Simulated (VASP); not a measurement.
OSZICAR of a VASP run on HgSe (zinc blende):

File OSZICAR:
```
       N       E                     dE             d eps       ncg     rms          rms(c)
DAV:   1     0.115775526516E+03    0.11578E+03   -0.81645E+03  1888   0.119E+03
DAV:   2     0.316264029496E+01   -0.11261E+03   -0.10640E+03  1980   0.267E+02
DAV:   3    -0.202174015864E+01   -0.51844E+01   -0.51470E+01  2332   0.621E+01
DAV:   4    -0.204948991065E+01   -0.27750E-01   -0.27743E-01  1932   0.474E+00
DAV:   5    -0.204962031644E+01   -0.13041E-03   -0.13040E-03  2287   0.304E-01    0.173E+01
DAV:   6     0.151793511527E+02    0.17229E+02   -0.23248E+01  1872   0.755E+01    0.731E+00
DAV:   7     0.141245060050E+02   -0.10548E+01   -0.87142E-01  1932   0.923E+00    0.559E+00
DAV:   8     0.138355366512E+02   -0.28897E+00   -0.52326E+00  1872   0.328E+01    0.731E+00
DAV:   9     0.143246858557E+02    0.48915E+00   -0.23848E+00  1872   0.253E+01    0.139E+00
DAV:  10     0.146121318726E+02    0.28745E+00   -0.38253E-01  1872   0.897E+00    0.272E+00
DAV:  11     0.143285871515E+02   -0.28354E+00   -0.18806E-01  1872   0.628E+00    0.137E+00
DAV:  12     0.143218433977E+02   -0.67438E-02   -0.53627E-02  1902   0.320E+00    0.286E-01
DAV:  13     0.143221657721E+02    0.32237E-03   -0.44823E-03  2077   0.708E-01    0.127E-01
DAV:  14     0.143219480783E+02   -0.21769E-03   -0.21144E-04  1927   0.151E-01    0.106E-01
DAV:  15     0.143220107006E+02    0.62622E-04   -0.25987E-04  1912   0.155E-01    0.883E-02
DAV:  16     0.143222978881E+02    0.28719E-03   -0.45772E-04  1892   0.302E-01    0.138E-02
DAV:  17     0.143219514614E+02   -0.34643E-03   -0.21139E-04  1872   0.194E-01    0.102E-02
DAV:  18     0.143219026188E+02   -0.48843E-04   -0.13261E-05  1997   0.524E-02    0.905E-03
DAV:  19     0.143219014569E+02   -0.11619E-05   -0.11168E-06  2007   0.140E-02    0.535E-03
DAV:  20     0.143219020178E+02    0.56091E-06   -0.73377E-07  1982   0.124E-02    0.148E-03
DAV:  21     0.143219017812E+02   -0.23655E-06   -0.16788E-07  1016   0.488E-03    0.147E-03
DAV:  22     0.143219019308E+02    0.14951E-06   -0.12024E-07  1046   0.470E-03    0.101E-03
DAV:  23     0.143219017334E+02   -0.19734E-06   -0.21082E-08   956   0.149E-03    0.357E-04
DAV:  24     0.143219017625E+02    0.29109E-07   -0.20625E-09   946   0.448E-04
   1 F= 0.14321902E+02 E0= 0.14321902E+02  d E =0.000000E+00
       N       E                     dE             ncg
```

### Question
Which electronic solver shows in the log?

### Answer
It is blocked Davidson (ALGO = Normal, or the opening steps of other solvers). The INCAR had ALGO = Normal.

### Question
Can the final energy be trusted as converged?

### Answer
The run converged. It stopped with EDIFF = 1E-7, NELM = 100 (MS2 meta-GGA, plane waves, VASP's PBE PAW potentials (set 64)).

The compound is HgSe in the zinc blende structure. It was relaxed first.
